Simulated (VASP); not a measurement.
Calculation: LDA (Ceperley-Alder, Perdew-Zunger), VASP's LDA PAW potentials (set 64) (plane waves; VASP).

Input for VASP

KPOINTS_OPT:
```
k-points along high-symmetry lines
15
Line-mode
Reciprocal
  0.000000   0.000000   0.000000 ! GAMMA
  0.500000   0.500000   0.000000 ! S

  0.000000   0.000000   0.000000 ! GAMMA
  0.000000   0.000000   0.500000 ! Z

  0.000000   0.000000   0.000000 ! GAMMA
  0.500000   0.000000   0.000000 ! X

  0.000000   0.000000   0.000000 ! GAMMA
  0.000000   0.500000   0.000000 ! Y

  0.000000   0.000000   0.000000 ! GAMMA
  0.500000   0.000000   0.500000 ! U

  0.000000   0.000000   0.000000 ! GAMMA
  0.000000   0.500000   0.500000 ! T

  0.500000   0.500000   0.000000 ! S
  0.500000   0.500000   0.500000 ! R

  0.000000   0.000000   0.500000 ! Z
  0.500000   0.500000   0.500000 ! R
```

INCAR:
```
ALGO = Normal
EDIFF = 1E-6
ENCUT = 400
ISIF = 2
ISMEAR = 0
LASPH = .TRUE.
LCHARG = .FALSE.
LMAXMIX = 4
LORBIT = 11
LREAL = .FALSE.
LWAVE = .TRUE.
NELM = 100
PREC = Accurate
SIGMA = 0.05
SYSTEM = Sn
```

KPOINTS:
```
Automatic mesh
0
Gamma
4 5 5
0 0 0
```

### POSCAR
```
Sn
1
    6.4415447335     0.0000000000     0.0000000000
    0.0000000000     4.6612652223     0.0000000000
    0.0000000000     0.0000000000     4.5788201562
Sn
4
Direct
  0.9982845655   0.0000000000   0.0000000000
  0.2517154345   0.0000000000   0.5000000000
  0.4982845655   0.5000000000   0.5000000000
  0.7517154345   0.5000000000   0.0000000000
```

POTCAR, in this order: Sn_d (LDA.64 set). Program: vasp_std.

The run wrote:

### OSZICAR
```
       N       E                     dE             d eps       ncg     rms          rms(c)
DAV:   1     0.511939803327E+03    0.51194E+03   -0.25340E+04  1798   0.212E+03
DAV:   2     0.492666510846E+02   -0.46267E+03   -0.45870E+03  1790   0.533E+02
DAV:   3    -0.153892359641E+02   -0.64656E+02   -0.63974E+02  2113   0.194E+02
DAV:   4    -0.179948927223E+02   -0.26057E+01   -0.26022E+01  1944   0.457E+01
DAV:   5    -0.180827757051E+02   -0.87883E-01   -0.87869E-01  2796   0.791E+00    0.461E+00
DAV:   6    -0.179125620270E+02    0.17021E+00   -0.89198E-02  2136   0.278E+00    0.265E+00
DAV:   7    -0.178262561033E+02    0.86306E-01   -0.15930E-01  1894   0.276E+00    0.209E-01
DAV:   8    -0.178276377175E+02   -0.13816E-02   -0.12587E-02  2144   0.109E+00    0.901E-02
DAV:   9    -0.178278348199E+02   -0.19710E-03   -0.53906E-04  2532   0.133E-01    0.339E-02
DAV:  10    -0.178278282958E+02    0.65241E-05   -0.58216E-05  2102   0.659E-02    0.824E-03
DAV:  11    -0.178278291896E+02   -0.89380E-06   -0.57880E-06  1675   0.147E-02
   1 F= -.17827829E+02 E0= -.17827351E+02  d E =-.956046E-03
       N       E                     dE             ncg
       N       E                     dE             ncg
       N       E                     dE             ncg
       N       E                     dE             ncg
       N       E                     dE             ncg
```

OUTCAR:
```
------------------------ aborting loop because EDIFF is reached ----------------------------------------
  FORCE on cell =-STRESS in cart. coord.  units (eV):
  Direction    XX          YY          ZZ          XY          YZ          ZX
  --------------------------------------------------------------------------------------
  Total       -0.5570899     -0.8184784     -0.0031772      0.0000000      0.0000000      0.0000000
  in kB       -6.4921482     -9.5382868     -0.0370264      0.0000000      0.0000000      0.0000000
  external PRESSURE =      -5.3558205 kB  Pullay stress =       0.0000000 kB
  volume of cell :      137.48
      direct lattice vectors                 reciprocal lattice vectors
     6.441544733  0.000000000  0.000000000     0.155242266  0.000000000  0.000000000
     0.000000000  4.661265222  0.000000000     0.000000000  0.214534027  0.000000000
     0.000000000  0.000000000  4.578820156     0.000000000  0.000000000  0.218396872
 POSITION                                       TOTAL-FORCE (eV/Angst)
 -----------------------------------------------------------------------------------
      6.43049      0.00000      0.00000         0.001669      0.000000     -0.000000
      1.62144      0.00000      2.28941        -0.001669      0.000000      0.000000
      3.20972      2.33063      2.28941         0.001669     -0.000000     -0.000000
      4.84221      2.33063      0.00000        -0.001669      0.000000      0.000000
 -----------------------------------------------------------------------------------
    total drift:                                0.000000      0.000000     -0.000000
  FREE ENERGIE OF THE ION-ELECTRON SYSTEM (eV)
  ---------------------------------------------------
  free  energy   TOTEN  =       -17.8278291896 eV

  energy  without entropy=      -17.8268731433  energy(sigma->0) =      -17.82735117

 total charge

# of ion       s       p       d       tot
------------------------------------------
    1        1.177   1.214   9.966  12.357
    2        1.177   1.214   9.966  12.357
    3        1.177   1.214   9.966  12.357
    4        1.177   1.214   9.966  12.357
--------------------------------------------------
tot          4.707   4.854  39.865  49.427
```
(Selected blocks of OUTCAR.)

The compound is Sn in the diamond structure, grey tin, stable below 13 °C. This cell is a (110) film, stretched in the plane along a and b, with c as its normal. The nominal strain of +1 % along both axes isn't counted from cubic grey tin: equal strains would keep a/b at √2, which this cell doesn't. The bulk cell they start from was already distorted away from cubic, which real grey tin isn't, so the energy and stress here aren't those of cubic grey tin strained by 1 %.
